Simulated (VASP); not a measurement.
OSZICAR of a VASP run on BN (wurtzite):

### OSZICAR
```
       N       E                     dE             d eps       ncg     rms          rms(c)
DAV:   1     0.614291405216E+02    0.61429E+02   -0.99614E+03  1344   0.152E+03
DAV:   2    -0.357515256676E+02   -0.97181E+02   -0.89520E+02  1872   0.333E+02
DAV:   3    -0.385933023937E+02   -0.28418E+01   -0.28316E+01  1788   0.560E+01
DAV:   4    -0.386087989915E+02   -0.15497E-01   -0.15487E-01  1688   0.423E+00
DAV:   5    -0.386089517588E+02   -0.15277E-03   -0.15273E-03  1744   0.404E-01    0.102E+01
DAV:   6    -0.366288645437E+02    0.19801E+01   -0.43762E+00  1628   0.191E+01    0.505E+00
DAV:   7    -0.363899959425E+02    0.23887E+00   -0.33262E-01  1664   0.614E+00    0.283E+00
DAV:   8    -0.363435682597E+02    0.46428E-01   -0.75847E-02  1588   0.255E+00    0.240E-01
DAV:   9    -0.363425272081E+02    0.10411E-02   -0.28851E-03  1744   0.620E-01    0.142E-01
DAV:  10    -0.363425938608E+02   -0.66653E-04   -0.14090E-04  1632   0.130E-01    0.219E-02
DAV:  11    -0.363425925702E+02    0.12906E-05   -0.31523E-05  1688   0.530E-02    0.121E-02
DAV:  12    -0.363425928627E+02   -0.29247E-06   -0.31297E-06  1560   0.176E-02
   1 F= -.30349826E+02 E0= -.30349826E+02  d E =-.303498E+02
```

**Question.** Which electronic solver shows in the log?

**Answer.** It is blocked Davidson (ALGO = Normal, or the opening steps of other solvers). The INCAR had ALGO = Normal.

**Question.** Can the final energy be trusted as converged?

**Answer.** Self-consistency was reached. It stopped with EDIFF = 1E-6, NELM = 100, NSW = 40 and EDIFFG = -0.02 after 1 ionic step (PBEsol GGA, plane waves, VASP's PBE PAW potentials (set 64)).

The compound is BN in the wurtzite structure, a metastable high-pressure form. It was relaxed first under an external pressure of 45 GPa, which this run applies too (PSTRESS = 450). F and E0 in the last line of the log are therefore the enthalpy E + PV (-30.349826 eV), while the energy itself is that of the last DAV line (-36.342593 eV).
